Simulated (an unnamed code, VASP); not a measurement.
# Cross-check of MnTeS (1T-MnSTe bilayer, AA) between VASP and the unnamed code

Aim: how closely do two programs agree when they are given the same cell, functional and k mesh? The structure shown is the start of the unnamed-code relaxation below; VASP solves that cell, so the two are compared at the walk's first step.

Method: plane waves, with VASP 6.6.1 beside it; PBE with D3(BJ), DFT+U, in the unnamed code.

## Step 1: The structure

The cell holds 6 atoms: 2 Te, 2 Mn and 2 S. Its edges and angles: a = 3.555 Å, b = 3.555 Å, c = 48.372 Å, α = 90.0°, β = 90.0°, γ = 120.0°. Vacuum lies along c.

## Step 2: unnamed code: relaxation, PBE with D3(BJ), DFT+U

The unnamed code runs on its default PAW (the set named soft_2) files.

The two programs are compared at the cell with which this relaxation starts, whose forces are those of its first step.

input.yaml reads:

```yaml
crystal:
  lattice:
    - [3.555203, 0.0, 0.0]
    - [-1.7776015, 3.0788961136, 0.0]
    - [0.0, 0.0, 48.3723000381]
  atoms:
    - { symbol: Te, position: [0.6666666667, 0.3333333333, 0.4103588207] }
    - { symbol: Mn, position: [0.0, 0.0, 0.4450416938], spin: 4.0 }
    - { symbol: S, position: [0.3333333333, 0.6666666667, 0.4674400432] }
    - { symbol: Te, position: [0.6666666667, 0.3333333333, 0.5325599568] }
    - { symbol: Mn, position: [0.0, 0.0, 0.5672428298], spin: 4.0 }
    - { symbol: S, position: [0.3333333333, 0.6666666667, 0.5896411793] }
  periodic: [true, true, false]
magnetization:
  spin_polarized: true
kpoints:
  mp_grid: { grid: [12, 12, 1] }
hamiltonian:
  xc: pbe
  dispersion: d3bj
  hubbard: { sites: [{ species: Mn, l: d, u_eff: 4.0 }] }
scf:
  occupations: { method: fermi_dirac, width: 0.05 }
  convergence: { dr2_threshold: 1.0e-09 }
relax:
  f_tol: 0.004
  max_steps: 90
  cell: {}
output:
  write_potential: true
  write_density: true
  volumetric_format: npy
```

Launch:

```console
$ dft run input.yaml --threads 4 --pin off --max-ram 6144MiB --backend cpu --events-out ev --progress --plain --runs-dir out
```

Numbers of over 12 decimals in the logs are rounded to 6 here.

Output:

```text
Warning: relax.cell: scf.convergence.dr2_threshold = 1e-9 eV is looser than the 1.72089992507e-10 eV advised for a relaxation that steers and ends on the stress (1e-10 eV for each atom of the cell: 6, times the square of relax.cell.stress_2d_tol = 0.05 N/m over 18.7 Å (the atoms' height at the walk's start and 5 Å past either face), 2.678e-2 GPa, over a crystal's default 0.05). What an SCF threshold leaves in a stress goes as its square root, and in the free energy as the threshold itself, and one threshold admits the most on a small cell: [figures from the program's tests cut] Set scf.convergence.dr2_threshold to 1.72089992507e-10 eV or tighter. [rest of the remark cut]
Te: projections on atomic orbitals take those of the free atom [Kr] 4d10 5s2 5p4, of charge +0.00 (hamiltonian.pseudopotentials.projection_atoms); the dataset's partial waves leave at most 7.8e-6 of an orbital's norm unspanned inside its sphere
Mn: projections on atomic orbitals take those of the free atom [Ne] 3s2 3p6 3d5 4s2, of charge +0.00 (hamiltonian.pseudopotentials.projection_atoms); the dataset's partial waves leave at most 9.0e-7 of an orbital's norm unspanned inside its sphere
S: projections on atomic orbitals take those of the free atom [Ne] 3s2 3p4, of charge +0.00 (hamiltonian.pseudopotentials.projection_atoms); the dataset's partial waves leave at most 1.6e-7 of an orbital's norm unspanned inside its sphere
Engine: dft, aarch64-unknown-linux-gnu
Pseudopotentials: kind: paw
Pseudopotential: Te, paw, valence charge 16, recommended cutoff 420 eV (normal), Te.paw
Pseudopotential: Mn, paw, valence charge 15, recommended cutoff 420 eV (normal), Mn.paw
Pseudopotential: S, paw, valence charge 6, recommended cutoff 420 eV (normal), S.paw
Functional definition: PBE
  parameter kappa = 0.804
  parameter beta = 0.066725
  exchange = pbe_x(kappa = kappa, mu = beta*pi^2/3)
  correlation = pbe_c(beta = beta)
Crystal: 6 atoms, lattice volume = 529.488 Å³
Basis set: ecut = 420 eV, 10211 PW (Γ), exchange–correlation on 48×48×648 points (8 copies of the dense FFT grid, shifted against one another)
Bands: 50, of which v1, the nominal top of the filled ones, is band 37 counted from 1 (36 counted from 0)
Symmetry: 6 space group operations
Space group: P3m1 (ITA 156), of the structure as read, at distance tolerance 8.1e-5 Å
Magnetic group: BNS 156.49 (UNI 1279), of the structure as read, at distance tolerance 8.1e-5 Å
k-points: 19 of 144 (time reversal used)
Non-local potential: Te, projectors of the file, l = 0: 2, l = 1: 2, l = 2: 2, l = 3: 2
Non-local potential: Mn, projectors of the file, l = 0: 3, l = 1: 2, l = 2: 3, l = 3: 1
Non-local potential: S, projectors of the file, l = 0: 2, l = 1: 2, l = 2: 2
PAW form: soft (Blöchl's): semilocal exchange-correlation on the pseudo side does not see the compensation charge
PAW one-centre angular grid: Te, 590 points (default); XC on 64 Gauss nodes
PAW one-centre angular grid: Mn, 590 points (default); XC on 64 Gauss nodes
PAW one-centre angular grid: S, 110 points (default); XC on 64 Gauss nodes
Initial density: superposition of atomic densities (neutral atoms: chi_scale 0, normalization atom)
Starting moments: Σ|m| = 8 μB on 2 of 6 sites
Initial wavefunctions: pseudopotential atomic-orbital guess
Functional: x = pbe(κ = 0.804, μ = 0.219515), c = pbe(β = 0.066725)
SCF iter   1: F=—  HF=-23561.623819 eV  |F-HF|=—  |Δ(HF+E_count)|=         —  Δρ=1.45e-2 (↑1.45e-2 ↓1.04e-2)  dr2=1.10e1  dr2_m=3.53e-1  M=7.017 μB ∫|m|=9.127 μB  β_m=1.00  ethr=3.10e-3  ⟨swp⟩=20.1  Hψ=14061  notcnv=0  defer=16
preconditioner: auto → none  [metal: Δε(μ)=0.005 eV  Ē_g=9.541 eV  σ=0.050 eV  W_gap=0.03  n_scr=30 (ndim 8)  ℏωp=9.9 eV  f_vac=0.738  D(μ)=3.39/eV (n_scr^D=16)  sad-step TF]
SCF iter   2: F=—  HF=-23561.366160 eV  |F-HF|=—  |Δ(HF+E_count)|=   2.58e-1  Δρ=6.09e-3 (↑5.57e-3 ↓6.09e-3)  dr2=4.88e0  dr2_m=6.78e-3  M=6.718 μB ∫|m|=9.365 μB  β_m=1.00  ethr=3.10e-3  ⟨swp⟩=3.7  Hψ=3061  notcnv=0  defer=144
SCF iter   3: F=—  HF=-23562.315840 eV  |F-HF|=—  |Δ(HF+E_count)|=   9.50e-1  Δρ=1.54e-2 (↑1.54e-2 ↓4.06e-3)  dr2=7.42e1  dr2_m=1.97e-1  M=7.067 μB ∫|m|=9.375 μB  β_m=0.30  ethr=3.10e-3  ⟨swp⟩=6.7  Hψ=5348  notcnv=0  defer=144
[...]
SCF iter  19: F=—  HF=-23562.257972 eV  |F-HF|=—  |Δ(HF+E_count)|=   5.76e-7  Δρ=2.56e-5 (↑2.56e-5 ↓1.68e-5)  dr2=4.26e-5  dr2_m=1.49e-6  M=7.166 μB ∫|m|=10.148 μB  β_m=0.27  ethr=2.11e-8  ⟨swp⟩=3.0  Hψ=2716  notcnv=0  defer=140  recentre
SCF iter  20: F=—  HF=-23562.257972 eV  |F-HF|=—  |Δ(HF+E_count)|=   3.34e-7  Δρ=1.46e-5 (↑1.39e-5 ↓1.46e-5)  dr2=4.90e-5  dr2_m=6.49e-7  M=7.167 μB ∫|m|=10.148 μB  β_m=0.22  ethr=2.11e-8  ⟨swp⟩=2.4  Hψ=2170  notcnv=0  defer=140
SCF iter  21: F=—  HF=-23562.257971 eV  |F-HF|=—  |Δ(HF+E_count)|=   6.51e-7  Δρ=1.05e-5 (↑9.77e-6 ↓1.05e-5)  dr2=3.24e-6  dr2_m=4.49e-7  M=7.167 μB ∫|m|=10.148 μB  β_m=0.25  ethr=2.11e-8  ⟨swp⟩=1.7  Hψ=2101  notcnv=0  defer=140
SCF iter  22: F=—  HF=-23562.257971 eV  |F-HF|=—  |Δ(HF+E_count)|=   2.18e-7  Δρ=7.04e-6 (↑6.63e-6 ↓7.04e-6)  dr2=7.43e-7  dr2_m=2.19e-7  M=7.167 μB ∫|m|=10.148 μB  β_m=0.44  ethr=4.38e-9  ⟨swp⟩=2.1  Hψ=2528  notcnv=0  defer=143
SCF iter  23: F=—  HF=-23562.257972 eV  |F-HF|=—  |Δ(HF+E_count)|=   2.47e-7  Δρ=2.98e-6 (↑2.81e-6 ↓2.98e-6)  dr2=3.81e-7  dr2_m=2.90e-8  M=7.166 μB ∫|m|=10.148 μB  β_m=0.40  ethr=1.00e-9  ⟨swp⟩=2.4  Hψ=2528  notcnv=0  defer=143
SCF iter  24: F=—  HF=-23562.257972 eV  |F-HF|=—  |Δ(HF+E_count)|=   7.29e-9  Δρ=2.62e-6 (↑2.62e-6 ↓9.71e-7)  dr2=1.82e-7  dr2_m=1.26e-8  M=7.166 μB ∫|m|=10.148 μB  β_m=0.33  ethr=5.15e-10  ⟨swp⟩=2.8  Hψ=2577  notcnv=0  defer=143
SCF iter  25: F=—  HF=-23562.257972 eV  |F-HF|=—  |Δ(HF+E_count)|=   1.04e-8  Δρ=1.17e-6 (↑1.17e-6 ↓9.18e-7)  dr2=1.58e-8  dr2_m=4.09e-9  M=7.166 μB ∫|m|=10.148 μB  β_m=0.36  ethr=2.45e-10  ⟨swp⟩=2.1  Hψ=2314  notcnv=0  defer=143
SCF iter  26: F=—  HF=-23562.257972 eV  |F-HF|=—  |Δ(HF+E_count)|=   2.03e-9  Δρ=8.82e-7 (↑8.82e-7 ↓3.73e-7)  dr2=9.46e-9  dr2_m=1.27e-9  M=7.166 μB ∫|m|=10.148 μB  β_m=0.31  ethr=2.14e-11  ⟨swp⟩=3.0  Hψ=2961  notcnv=0  defer=143
SCF iter  27: F=—  HF=-23562.257972 eV  |F-HF|=—  |Δ(HF+E_count)|=   1.03e-9  Δρ=4.75e-7 (↑4.75e-7 ↓2.88e-7)  dr2=1.51e-8  dr2_m=5.19e-10  M=7.166 μB ∫|m|=10.148 μB  β_m=0.26  ethr=1.28e-11  ⟨swp⟩=2.7  Hψ=2640  notcnv=0  defer=143
SCF iter  28: F=—  HF=-23562.257972 eV  |F-HF|=—  |Δ(HF+E_count)|=  4.00e-10  Δρ=2.95e-7 (↑2.55e-7 ↓2.95e-7)  dr2=4.19e-9  dr2_m=2.95e-10  M=7.166 μB ∫|m|=10.148 μB  β_m=0.22  ethr=1.28e-11  ⟨swp⟩=2.3  Hψ=2154  notcnv=0  defer=143
iter 29 met the thresholds in force, and the SCF goes on: an eigenvalue changes by 0.18 meV, over its tolerance of 0.06 meV (output.eigenvalues, Limitations)
SCF iter  29: F=-23562.257972 eV  HF=-23562.257972 eV  |F-HF|=4.84e-10  |Δ(HF+E_count)|=  8.73e-11  Δρ=1.63e-7 (↑1.51e-7 ↓1.63e-7)  dr2=5.26e-10  dr2_m=1.09e-10  M=7.166 μB ∫|m|=10.148 μB  β_m=0.36  ethr=1.35e-12  ⟨swp⟩=2.0  Hψ=5017  notcnv=0
SCF iter  30: F=-23562.257972 eV  HF=-23562.257972 eV  |F-HF|=9.75e-9  |Δ(HF+E_count)|=  2.91e-10  Δρ=1.47e-7 (↑1.47e-7 ↓9.84e-8)  dr2=9.88e-9  dr2_m=2.15e-11  M=7.166 μB ∫|m|=10.148 μB  β_m=0.22  ethr=1.00e-12  ⟨swp⟩=2.6  Hψ=2267  notcnv=0  defer=143  recentre
SCF iter  31: F=-23562.257972 eV  HF=-23562.257972 eV  |F-HF|=7.68e-10  |Δ(HF+E_count)|=  1.89e-10  Δρ=8.63e-8 (↑8.63e-8 ↓7.65e-8)  dr2=9.66e-10  dr2_m=2.50e-11  M=7.166 μB ∫|m|=10.148 μB  ethr=1.00e-12  ⟨swp⟩=1.7  Hψ=4449  notcnv=0
SCF 1 converged in 31 iterations: F = -23562.257972 eV  dr2 = 9.66e-10
a single-point calculation of the run's input, under the relaxation's own `scf.mixing.negative_modes` where the relaxation goes by `scf.lower_state_search: light` itself or types `scf.max_iter`, was made at the relaxed geometry, from the atoms, in 31 SCF iterations in all. It converged +0.0 meV from the relaxation's final energy, with moments (-0.24, 4.07, -0.21, -0.38, 3.90, -0.23 Bohr magnetons, atom by atom), which does not count as lower, and the relaxation's result stands. No further magnetic order was relaxed to its end, and one can end lower (see `relax.adjacent_minimum`).
SCF converged after 28 iterations
an eigenvalue changed by more than its tolerance at an iteration that met the thresholds in force, so the SCF went on 3 times, its first undamped step at iteration 23: the last check found none over its tolerance
Magnetization: 7.1664 μB (40.5832 up, 33.4168 down)
Absolute magnetization: 10.1505 μB (∫|ρ↑−ρ↓|, with the PAW one-centre terms)
Spin contamination: 1.4284 ħ² per cell (⟨S²⟩ above its minimum at these occupations)
Per-site moments (μB) at R_I (Å): [(-0.235947, 1.189151), (4.072659, 1.004468), (-0.209069, 1.004468), (-0.382734, 1.167887), (3.901360, 0.986351), (-0.225725, 0.986351)]
Free energy (F): -23562.257972 eV
Harris-Foulkes:  -23562.257972 eV  (|F-HF|=2.55e-11)
Internal energy: -23562.232214 eV  (E = F + TS)
E sigma→0 (E₀):  -23562.245093 eV
Entropy (-TS):   -0.025757 eV (-4.293 meV/atom)
Fermi energy:    -5.678856 eV
--- Per-component energies (eV) ---
  E_band       = -2237.078758
  E_kinetic    = 1170.419999
  E_local      = -380774.614625  (includes V_loc(G=0)·N_el)
  E_nonlocal   = -65.210887
  E_hartree    = 189746.875587
  E_xc         = -665.022118
  E_vxc        = -667.099107  (∫ρ·V_xc dr)
  E_hubbard    = 2.440521  (on-site DFT+U / exact-exchange correction)
  E_vhub       = -16.556954  (the Hubbard potential's part of the band-sum identity)
  E_paw        = -13133.202144  (= ΣΔE_a)
  E_vpaw       = -1377.768003  (= ΣTr[D̂ρ^β])
  E_aug_tail   = -0.000438  (compensation charges beyond the density's cutoff)
  E_ewald      = 180158.247544
  E_disp       = -2.165653  (pairwise vdW)
  E_smearing   = -0.025757  (= −TS)
  E_closure    = 0.000000  (closes the sum)
  Σ components = -23562.257972   (vs F -23562.257972, Δ=0.00e0)
--- Forces (eV/Å), atoms counted from 1 ---
  atom   1  Te     0.00000000     0.00000000     0.00103078
  atom   2  Mn     0.00000000     0.00000000    -0.00094194
  atom   3  S      0.00000000    -0.00000000     0.00024311
  atom   4  Te     0.00000000     0.00000000    -0.00003181
  atom   5  Mn     0.00000000     0.00000000    -0.00045519
  atom   6  S     -0.00000000    -0.00000000     0.00015566
  max |Σ_I F_I| component: 6.09e-7 eV/Å
--- 2D stress c σ (N/m, compression-positive) ---
       -0.002226      -0.000000       0.000000
       -0.000000      -0.002226       0.000000
        0.000000       0.000000      -0.000000
  P = ½ c Tr σ = -0.0022 N/m
--- Band table (eV; the first three rows and the last of 38) ---
  k-point 0 ↑: bands = [... 33 lower, -8.7104, -6.8530, -5.5476, -5.5476, -5.2284, -5.0245, -5.0245, -3.6486, ... 9 higher]
  k-point 1 ↑: bands = [... 33 lower, -8.6354, -6.8746, -6.0557, -5.6511, -5.3874, -5.1225, -5.0151, -4.2421, ... 9 higher]
  k-point 2 ↑: bands = [... 33 lower, -8.5376, -7.0579, -6.7878, -6.0691, -5.9320, -5.6442, -5.3971, -5.1985, ... 9 higher]
  k-point 18 ↓: bands = [... 33 lower, -6.8567, -2.9648, -2.8350, -2.8003, -2.6359, -2.5515, -2.5322, -1.9976, ... 9 higher]
  the weakly bound empty levels are not read free of the cell's end (hubbard_term)
--- Relaxed structure (8 steps of the walk, 7 accepted, 1 SCFs on fresh bases) ---
  F+E_penalty+E_count = -23562.25797171 eV   max|allowed force component| = 1.031e-3 eV/Å   (the final SCF, on the basis selected at the relaxed cell)
  cell:  # Å, volume = 545.9987 Å³
    - [3.610207, 0, 0]
    - [-1.805104, 3.126531, 0]
    - [0, 0, 48.3723000381]
  atoms:
    - { symbol: Te, position: [0.666667, 0.333333, 0.407636] }
    - { symbol: Mn, position: [3.7901602308714e-18, 0, 0.448805] }
    - { symbol: S, position: [0.333333, 0.666667, 0.474832] }
    - { symbol: Te, position: [0.666667, 0.333333, 0.525855] }
    - { symbol: Mn, position: [-1.789361448649834e-18, 0, 0.565466] }
    - { symbol: S, position: [0.333333, 0.666667, 0.589690] }
```

Elapsed: 14 min, on 4 threads of Arm Neoverse V1, shared host; peak memory 1.9 GiB.

In the SCF lines HF is the Harris–Foulkes energy and dr2 the Hartree energy of the density residual, in eV; the loop may stop once dr2 is under the threshold and the program's other checks hold. Hψ counts applications of the Hamiltonian.

(Continued in part 2 of 2.)

[Lines on the potential files, build, host, timing and source positions are cut from VASP's logs without a mark.]

[Logs are printed without paths, hosts, clocks, repeated set-up lines and the standing remarks that a program may print on its own settings, such as how far it seeks lower states.]

[Hosts, paths, dates, database ids (printed as entryN), source tags and the programs' standing remarks are cut or masked in the printed files.]

[VASP runs that did not converge can be left out without a line of their own.]
